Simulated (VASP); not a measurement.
Data:

```xyz
2
Lattice="1.3725 -2.3772 0.0000 1.3725 2.3772 0.0000 0.0000 0.0000 4.3974" Properties=species:S:1:pos:R:3 pbc="T T T"
Tc     1.3725     0.7924     1.0994
Tc     1.3725    -0.7924     3.2981
```

Calculation: PBE GGA, VASP's PBE PAW potentials (set 64) (plane waves; VASP). Settings: 480 eV cut-off, 18×18×10 Γ-centred mesh, first-order Methfessel-Paxton smearing of 0.10 eV, potentials Tc_pv.

Each row applies one change to this cell, which was relaxed at other settings and keeps the small stress of the first row; at a fixed cut-off the stress holds a Pulay part, so it need not integrate to ΔE exactly. Stress is in GPa, positive when the cell is compressed.

| change | ΔE (meV/atom) | σxx | σyy | σzz | largest shear component, with its sign (GPa) | largest force (eV/Å) |
|---|---|---|---|---|---|---|
| none | 0.0 | 0.99 | 0.99 | 0.45 | 0.00 | 0.000 |
| isotropic strain of +0.5 % | 1.3 | -3.43 | -3.43 | -3.99 | 0.00 | 0.000 |
| isotropic strain of -0.5 % | 4.9 | 5.74 | 5.74 | 5.23 | 0.00 | 0.000 |
| isotropic strain of +1.0 % | 8.4 | -7.53 | -7.53 | -8.13 | 0.00 | 0.000 |
| isotropic strain of -1.0 % | 16.3 | 10.84 | 10.84 | 10.36 | 0.00 | 0.000 |
| isotropic strain of +1.5 % | 21.0 | -11.33 | -11.33 | -11.98 | 0.00 | 0.000 |
| isotropic strain of -1.5 % | 34.5 | 16.31 | 16.31 | 15.85 | 0.00 | 0.000 |
| isotropic strain of +2.0 % | 38.9 | -14.84 | -14.84 | -15.55 | 0.00 | 0.000 |
| isotropic strain of -2.0 % | 59.9 | 22.18 | 22.18 | 21.75 | 0.00 | 0.000 |
| isotropic strain of +2.5 % | 61.7 | -18.10 | -18.10 | -18.85 | 0.00 | 0.000 |
| isotropic strain of -2.5 % | 92.8 | 28.47 | 28.47 | 28.06 | 0.00 | 0.000 |
| isotropic strain of +3.0 % | 89.3 | -21.10 | -21.10 | -21.91 | 0.00 | 0.000 |
| isotropic strain of -3.0 % | 133.7 | 35.19 | 35.19 | 34.82 | 0.00 | 0.000 |

Failed runs are left out, and for metals the shear rows, which the mesh's noise covers.

The compound is Tc in the hcp structure.
